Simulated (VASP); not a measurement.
Level of theory: revPBE GGA, VASP's PBE PAW potentials (set 64) (plane waves; VASP).

A VASP calculation is set up with these files.

POSCAR:
```
ZnCu2GeS4
1
   -2.6352720000     2.6352720000     5.2788000000
    2.6352720000    -2.6352720000     5.2788000000
    2.6352720000     2.6352720000    -5.2788000000
Cu Zn Ge S
2 1 1 4
Direct
 -0.0091750000   0.0056440000  -0.0016720000
  0.7377580000   0.2422170000   0.4833850000
  0.2613080000   0.7544200000   0.5083590000
  0.4913540000   0.5046230000   0.0021210000
  0.6394040000   0.6186530000   0.5098090000
  0.1224970000   0.1298910000   0.4971480000
  0.3698420000   0.8750200000  -0.0069890000
  0.8870130000   0.3695320000   1.0078390000
```

### INCAR
```
ALGO  =  Normal
EDIFF  =  1E-6
ENCUT  =  300
GGA  =  RE
ISIF  =  2
ISMEAR  =  -1
LASPH  =  .TRUE.
LCHARG  =  .FALSE.
LMAXMIX  =  4
LREAL  =  .FALSE.
LWAVE  =  .FALSE.
NELM  =  100
PREC  =  Accurate
SIGMA  =  0.1
SYSTEM  =  ZnCu2GeS4
```

File KPOINTS:
```
Automatic mesh
0
Gamma
4 4 5
0 0 0
```

POTCAR, in this order: Cu Zn Ge_d S (PBE.64 set). Program: vasp_std.

Output

File OSZICAR:
```
       N       E                     dE             d eps       ncg     rms          rms(c)
DAV:   1     0.596877664355E+03    0.59688E+03   -0.23602E+04  4142   0.193E+03
DAV:   2     0.717390875321E+02   -0.52514E+03   -0.50930E+03  3615   0.546E+02
DAV:   3    -0.260764304135E+02   -0.97816E+02   -0.96167E+02  4581   0.183E+02
DAV:   4    -0.325829294424E+02   -0.65065E+01   -0.64394E+01  4696   0.522E+01
DAV:   5    -0.328693452893E+02   -0.28642E+00   -0.28598E+00  5333   0.110E+01    0.202E+01
DAV:   6    -0.330754527655E+02   -0.20611E+00   -0.47675E+01  5437   0.109E+02    0.146E+01
DAV:   7    -0.301389095362E+02    0.29365E+01   -0.13092E+01  4648   0.961E+01    0.945E+00
DAV:   8    -0.306359752971E+02   -0.49707E+00   -0.69719E+00  5560   0.322E+01    0.537E+00
DAV:   9    -0.303767137802E+02    0.25926E+00   -0.27380E+00  5045   0.285E+01    0.114E+00
DAV:  10    -0.303637836820E+02    0.12930E-01   -0.20597E-01  5280   0.812E+00    0.308E-01
DAV:  11    -0.303666496691E+02   -0.28660E-02   -0.25799E-02  4600   0.889E-01    0.182E-01
DAV:  12    -0.303674221911E+02   -0.77252E-03   -0.49791E-03  5848   0.118E+00    0.134E-01
DAV:  13    -0.303672025118E+02    0.21968E-03   -0.17322E-03  5264   0.833E-01    0.600E-02
DAV:  14    -0.303672427355E+02   -0.40224E-04   -0.36652E-04  5720   0.338E-01    0.426E-02
DAV:  15    -0.303672579365E+02   -0.15201E-04   -0.10597E-04  5584   0.203E-01    0.215E-02
DAV:  16    -0.303672696589E+02   -0.11722E-04   -0.25114E-05  4912   0.534E-02    0.102E-02
DAV:  17    -0.303672733847E+02   -0.37258E-05   -0.12128E-05  5448   0.421E-02    0.757E-03
DAV:  18    -0.303672731244E+02    0.26032E-06   -0.47529E-06  3272   0.420E-02
   1 F= -.30367273E+02 E0= -.30364722E+02  d E =-.510258E-02
```

**OUTCAR**
```
------------------------ aborting loop because EDIFF is reached ----------------------------------------
  FORCE on cell =-STRESS in cart. coord.  units (eV):
  Direction    XX          YY          ZZ          XY          YZ          ZX
  --------------------------------------------------------------------------------------
  Total        4.5156508      3.8451518      4.1793427      0.3149670     -0.7811731      1.0156434
  in kB       49.3383743     42.0124471     45.6638447      3.4413552     -8.5351625     11.0970035
  external PRESSURE =      45.6715554 kB  Pullay stress =       0.0000000 kB
  volume of cell :      146.64
      direct lattice vectors                 reciprocal lattice vectors
    -2.635272000  2.635272000  5.278800000     0.000000000  0.189733735  0.094718497
     2.635272000 -2.635272000  5.278800000     0.189733735  0.000000000  0.094718497
     2.635272000  2.635272000 -5.278800000     0.189733735  0.189733735  0.000000000
  FREE ENERGIE OF THE ION-ELECTRON SYSTEM (eV)
  ---------------------------------------------------
  free  energy   TOTEN  =       -30.3672731244 eV

  energy  without entropy=      -30.3621705462  energy(sigma->0) =      -30.36472184
```
(Selected blocks of OUTCAR.)

At this cut-off the stress carries a Pulay error, which pulls relaxed volumes low.

The structure was generated: ZnCu2GeS4 was put into an ordered model structure, which need not be its known phase. The cell was not relaxed at this level, atoms are displaced from their ideal sites.
